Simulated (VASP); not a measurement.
These are PBEsol GGA, VASP's PBE PAW potentials (set 64) (plane waves; VASP) values and carry that method's errors.

VASP input:

File POSCAR:
```
LiNbO3
1
    2.5935627813     1.4973938789     4.5440855776
   -2.5935627813     1.4973938789     4.5440855776
   -0.0000000000    -2.9947887228     4.5440855712
Li Nb O
2 2 6
Direct
  0.2500000000   0.2500000000   0.2500000000
  0.7500000000   0.7500000000   0.7500000000
  0.5000000000   0.5000000000   0.5000000000
  0.0000000000   0.0000000000   0.0000000000
  0.1305472003   0.3694527997   0.7500000000
  0.8694527997   0.6305472003   0.2500000000
  0.7500000000   0.1305472003   0.3694527997
  0.2500000000   0.8694527997   0.6305472003
  0.3694527997   0.7500000000   0.1305472003
  0.6305472003   0.2500000000   0.8694527997
```

### INCAR
```
# general
SYSTEM =LiNbO3
PREC   =Accurate
ENCUT  =520
LREAL  =.FALSE.
LASPH  =.TRUE.
NBANDS =120

# electronic loop
EDIFF  =1E-7
NELM   =100
ALGO   =Normal
LMAXMIX=4

# smearing
ISMEAR =0
SIGMA  =0.01

# functional
GGA    =PS

# output
LWAVE  =.FALSE.
LCHARG =.FALSE.
NEDOS  =1001

# other
LOPTICS=.TRUE.
CSHIFT =0.1
```

### KPOINTS
```
Automatic mesh
0
Gamma
7 7 7
0 0 0
```

POTCAR, in this order: Li_sv Nb_sv O (PBE.64 set). Program: vasp_std.

Output of the run:

**OSZICAR**
```
       N       E                     dE             d eps       ncg     rms          rms(c)
DAV:   1     0.652154635128E+03    0.65215E+03   -0.28135E+04 10560   0.597E+02
DAV:   2    -0.513463529098E+02   -0.70350E+03   -0.65199E+03 10952   0.224E+02
DAV:   3    -0.962865526704E+02   -0.44940E+02   -0.43507E+02 15704   0.559E+01
DAV:   4    -0.100170976505E+03   -0.38844E+01   -0.37765E+01 17880   0.127E+01
DAV:   5    -0.100236457654E+03   -0.65481E-01   -0.65463E-01 13016   0.181E+00    0.267E+01
DAV:   6    -0.836365451527E+02    0.16600E+02   -0.85712E+00 16544   0.190E+01    0.926E+00
DAV:   7    -0.832667379880E+02    0.36981E+00   -0.23050E+00 13488   0.492E+00    0.554E+00
DAV:   8    -0.833937138794E+02   -0.12698E+00   -0.57789E-01 16256   0.376E+00    0.407E+00
DAV:   9    -0.831941723935E+02    0.19954E+00   -0.11310E-01 15240   0.193E+00    0.934E-01
DAV:  10    -0.831850412703E+02    0.91311E-02   -0.18272E-02 15496   0.503E-01    0.397E-01
DAV:  11    -0.831821116072E+02    0.29297E-02   -0.20999E-03 17592   0.228E-01    0.585E-02
DAV:  12    -0.831821674754E+02   -0.55868E-04   -0.46760E-04 13560   0.805E-02    0.479E-02
DAV:  13    -0.831821803426E+02   -0.12867E-04   -0.46329E-05 13888   0.268E-02    0.106E-02
DAV:  14    -0.831821793461E+02    0.99651E-06   -0.69652E-06 15032   0.957E-03    0.548E-03
DAV:  15    -0.831821791574E+02    0.18870E-06   -0.69267E-07 14288   0.371E-03    0.324E-03
DAV:  16    -0.831821788540E+02    0.30339E-06   -0.11790E-07 13568   0.120E-03    0.675E-04
DAV:  17    -0.831821788396E+02    0.14393E-07   -0.43211E-08  8216   0.723E-04
   1 F= -.83182179E+02 E0= -.83182179E+02  d E =-.240318E-14
 imaginary and real dielectric function
```

File OUTCAR:
```
------------------------ aborting loop because EDIFF is reached ----------------------------------------
  FORCE on cell =-STRESS in cart. coord.  units (eV):
  Direction    XX          YY          ZZ          XY          YZ          ZX
  --------------------------------------------------------------------------------------
  Total       -0.1005986     -0.1005986     -0.0134893      0.0000000      0.0000000     -0.0000000
  in kB       -1.5222011     -1.5222012     -0.2041121      0.0000000      0.0000000     -0.0000000
  external PRESSURE =      -1.0828381 kB  Pullay stress =       0.0000000 kB
  volume of cell :      105.88
      direct lattice vectors                 reciprocal lattice vectors
     2.593562781  1.497393879  4.544085578     0.192785000  0.111304469  0.073355434
    -2.593562781  1.497393879  4.544085578    -0.192785000  0.111304469  0.073355434
     0.000000000 -2.994788723  4.544085571     0.000000000 -0.222608938  0.073355410
 POSITION                                       TOTAL-FORCE (eV/Angst)
 -----------------------------------------------------------------------------------
      0.00000     -0.00000      3.40806        -0.000000     -0.000000      0.000000
      0.00000     -0.00000     10.22419        -0.000000     -0.000000      0.000000
      0.00000     -0.00000      6.81613        -0.000000     -0.000000      0.000000
      0.00000      0.00000      0.00000        -0.000000     -0.000000      0.000000
     -0.61962     -1.49739      5.68011        -0.007444     -0.000000     -0.000000
      0.61962      1.49739      7.95215         0.007444     -0.000000      0.000000
      1.60659      0.21209      5.68011         0.003722     -0.006447     -0.000000
     -1.60659     -0.21209      7.95215        -0.003722      0.006447      0.000000
     -0.98697      1.28530      5.68011         0.003722      0.006447      0.000000
      0.98697     -1.28530      7.95215        -0.003722     -0.006447     -0.000000
 -----------------------------------------------------------------------------------
    total drift:                               -0.000000      0.000000     -0.000000
  FREE ENERGIE OF THE ION-ELECTRON SYSTEM (eV)
  ---------------------------------------------------
  free  energy   TOTEN  =       -83.1821788396 eV

  energy  without entropy=      -83.1821788396  energy(sigma->0) =      -83.18217884

 plasma frequency squared (from intraband transitions) (eV^2)
  --------------------------------------------------------------------------------------
       0.000       0.000       0.000
       0.000       0.000       0.000
       0.000       0.000       0.000

 plasma frequency squared (from interband transitions, int dw w eps(2)(w)) (eV^2)
  --------------------------------------------------------------------------------------
     645.371       0.000      -0.000       0.000      -0.000      -0.000
       0.000      -0.000     645.371       0.000      -0.000       0.000
      -0.000      -0.000      -0.000      -0.000     644.768       0.000
```
(Selected blocks of OUTCAR.)

The dielectric response may not be converged in the k-mesh; for small gaps it tends to come out too large.

The structure comes from a computed database's LiNbO3 entry (R-3c); how it stands against other phases isn't given here. It was relaxed first.
